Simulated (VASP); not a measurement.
All values below come from RPBE GGA, VASP's PBE PAW potentials (set 64) (plane waves; VASP).

A VASP calculation is set up with these files.

**POSCAR**
```
Ge
1
    0.0000000000     2.9050968474     2.9050968474
    2.9050968474     0.0000000000     2.9050968474
    2.9050968474     2.9050968474     0.0000000000
Ge
2
Direct
  0.0000000000   0.0000000000   0.0000000000
  0.2500000000   0.2500000000   0.2500000000
```

KPOINTS:
```
k-points along high-symmetry lines
15
Line-mode
Reciprocal
  0.000000   0.000000   0.000000 ! GAMMA
  0.500000   0.000000   0.500000 ! X

  0.500000   0.000000   0.500000 ! X
  0.625000   0.250000   0.625000 ! U

  0.375000   0.375000   0.750000 ! K
  0.000000   0.000000   0.000000 ! GAMMA

  0.000000   0.000000   0.000000 ! GAMMA
  0.500000   0.500000   0.500000 ! L

  0.500000   0.500000   0.500000 ! L
  0.500000   0.250000   0.750000 ! W

  0.500000   0.250000   0.750000 ! W
  0.500000   0.000000   0.500000 ! X
```

INCAR:
```
# general
SYSTEM  = Ge
PREC    = Accurate
ENCUT   = 520
LREAL   = F
LASPH   = T
ICHARG  = 11

# electronic loop
EDIFF   = 1E-7
NELM    = 100
ALGO    = Normal
LMAXMIX = 4

# smearing
ISMEAR  = 0
SIGMA   = 0.05

# functional
GGA     = RP

# output
LWAVE   = F
LCHARG  = F
LORBIT  = 11
```

POTCAR, in this order: Ge_d (PBE.64 set). Program: vasp_std. Read from the step before: CHGCAR.

Output of the run:

### OSZICAR
```
       N       E                     dE             d eps       ncg     rms          rms(c)
DAV:   1     0.164656987151E+03    0.16466E+03   -0.15459E+04  3278   0.411E+03
DAV:   2     0.148088156853E+02   -0.14985E+03   -0.14791E+03  3256   0.535E+02
DAV:   3    -0.595057339652E+01   -0.20759E+02   -0.20379E+02  3528   0.147E+02
DAV:   4    -0.667198338681E+01   -0.72141E+00   -0.71215E+00  3614   0.303E+01
DAV:   5    -0.668570061612E+01   -0.13717E-01   -0.13708E-01  3638   0.435E+00
DAV:   6    -0.668609675431E+01   -0.39614E-03   -0.39613E-03  3642   0.660E-01
DAV:   7    -0.668611584660E+01   -0.19092E-04   -0.19092E-04  4108   0.135E-01
DAV:   8    -0.668611635022E+01   -0.50362E-06   -0.50404E-06  3626   0.181E-02
DAV:   9    -0.668611637742E+01   -0.27201E-07   -0.27002E-07  2844   0.378E-03
   1 F= -.66861164E+01 E0= -.66841729E+01  d E =-.388695E-02
```

**OUTCAR**
```
 val. band max:        4.3569720355   @ k =   0.0000   0.0000   0.0000

 cond. band min:       4.3976868983   @ k =   0.5000   0.5000   0.5000



 k-point     1 :       0.0000    0.0000    0.0000
  band No.  band energies     occupation
      1     -20.3877      2.00000
      2     -20.3877      2.00000
      3     -20.3877      2.00000
      4     -20.3579      2.00000
      5     -20.3579      2.00000
      6     -20.1873      2.00000
      7     -20.1873      2.00000
      8     -20.1873      2.00000
      9     -20.1802      2.00000
     10     -20.1802      2.00000
     11      -7.7989      2.00000
     12       3.7953      2.00000
     13       4.3570      1.29717
     14       4.3570      1.29692
     15       4.3570      1.29692
     16       6.8853      0.00000
     17       6.8853      0.00000
     18       6.8853      0.00000

 k-point     2 :       0.0357    0.0000    0.0357
  band No.  band energies     occupation
      1     -20.3885      2.00000
      2     -20.3881      2.00000
      3     -20.3881      2.00000
      4     -20.3573      2.00000
      5     -20.3559      2.00000
      6     -20.1922      2.00000
      7     -20.1866      2.00000
      8     -20.1866      2.00000
      9     -20.1808      2.00000
     10     -20.1765      2.00000
     11      -7.7796      2.00000
     12       3.3720      2.00000
     13       4.2673      1.99648
     14       4.2673      1.99647
     15       4.7739      0.00000
     16       6.8250      0.00000
     17       6.9999      0.00000
     18       6.9999      0.00000

 k-point     3 :       0.0714    0.0000    0.0714
  band No.  band energies     occupation
      1     -20.3904      2.00000
      2     -20.3893      2.00000
      3     -20.3893      2.00000
      4     -20.3555      2.00000
      5     -20.3508      2.00000
      6     -20.2007      2.00000
      7     -20.1849      2.00000
      8     -20.1849      2.00000
      9     -20.1823      2.00000
     10     -20.1719      2.00000
...
```

The density is held fixed in this step, so its total energy and stress have no physical meaning.

The compound is Ge in the diamond structure. It was relaxed first, which changed the volume by +8 %.

The band edges printed at the top of the OUTCAR don't mark a real gap. The 28 electrons fill 14 bands, but bands 13 to 15 are degenerate at Γ, so the gap is zero at this level. Real germanium is a semiconductor.
